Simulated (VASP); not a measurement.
Li3TaB4, 8 atoms in the cell. The structure is cubic, space group Im-3m (No. 229). Conventional cell: a = 5.366 Å, b = 5.366 Å, c = 5.366 Å, α = 90.00°, β = 90.00°, γ = 90.00°. Around Li (site symmetry 4/mmm) lie 8 B at 2.32 Å. Around Ta (site symmetry m-3m) lie 8 B at 2.32 Å. B (site symmetry -3m) has 6 Li at 2.32 Å and 2 Ta at 2.32 Å as nearest neighbours. The cell was built by a generator and needn't be a form met in nature. The cell isn't the ideal one: species swapped into the Tl3VS4 type (I-43m, No. 217).

| Quantity | Value |
| --- | --- |
| Program | VASP 6.6.1 |
| Task | relaxation of cell and atoms |
| Functional | PBE |
| Potentials or basis | VASP PAW PBE potentials, release 64 (Li_sv, Ta_pv, B) |
| Cutoff | 600 eV |
| k mesh | 10 × 10 × 10 |
| Occupations | gaussian, width 0.1 eV |
| Spin | no spin polarisation |
| Dipole correction | no |
| Further INCAR settings | ALGO = Fast; EDIFF = 1e-07; IBRION = 2; EDIFFG = -0.01; NSW = 100; ISIF = 3 |

Potentials or basis: VASP PAW PBE potentials, release 64 (Li_sv, Ta_pv, B).

Command:

```bash
$ cat potpaw_PBE.64/Li_sv/POTCAR potpaw_PBE.64/Ta_pv/POTCAR potpaw_PBE.64/B/POTCAR > POTCAR
$ mpirun -np 1 vasp_std > vasp.out
```

Hardware: 1 thread of Intel(R) Xeon(R) 6975P-C (Granite Rapids), on a shared host.

Estimate the wall time of this run.

Run time: 5 min on 1 thread of Intel(R) Xeon(R) 6975P-C (Granite Rapids), on a shared host, peak memory 0.31 GiB. Counts: scf iterations 51, k points 47, ion steps 2.
